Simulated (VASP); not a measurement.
## CaNiH3: single point with LDA

CaNiH3, a slab with vacuum:

```
H Ca Ni
1.0
    -3.59294    0.00000    0.00000
     0.00419    3.58124    0.00000
     0.00000    0.00000  -18.82638
H Ca Ni
3 1 1
Direct
  0.98183 0.98278 0.45149
  0.98995 0.49285 0.54242
  0.50801 0.00302 0.54851
  0.46347 0.48447 0.45242
  0.99998 0.01816 0.53704
```

The cell was built by a generator and needn't be a form met in nature.

```yaml
Program: VASP 6.6.1
Task: single point
Functional: LDA
Potentials_or_basis: VASP PAW LDA potentials, release 64 (H, Ca_sv, Ni)
Cutoff: 520 eV
k_mesh: 5 × 5 × 1
Occupations: fermi-dirac, width 0.1 eV
Spin: no spin polarisation
```

```yaml
Largest_force: 1.499 eV/Å
Band_gap_on_the_k_mesh: none (metal or under the smearing width)
```

Forces in eV/Å, atoms in the order of the input:
```
H   -0.005  0.064  0.206
H   -0.044  0.149  0.110
H    0.177  0.082  0.379
Ca  -0.256  0.100 -1.474
Ni   0.128 -0.395  0.779
```

Levels at points of the mesh, in eV from the Fermi level:
```csv
k point,band 8,band 9,band 10,band 11,band 12,band 13,band 14,band 15,band 16,band 17
"(0.00, 0.00, 0.00)",-1.22,-1.19,-1.16,-0.80,0.52,1.52,3.32,3.38,3.48,3.73
```

Wall time 100 s on 1 thread of AMD EPYC 7R13 Processor (Zen 3), with other jobs on the host, peak memory 0.26 GiB.

Spin polarisation is off, so any magnetic state and its effect on volume and gap are missing.
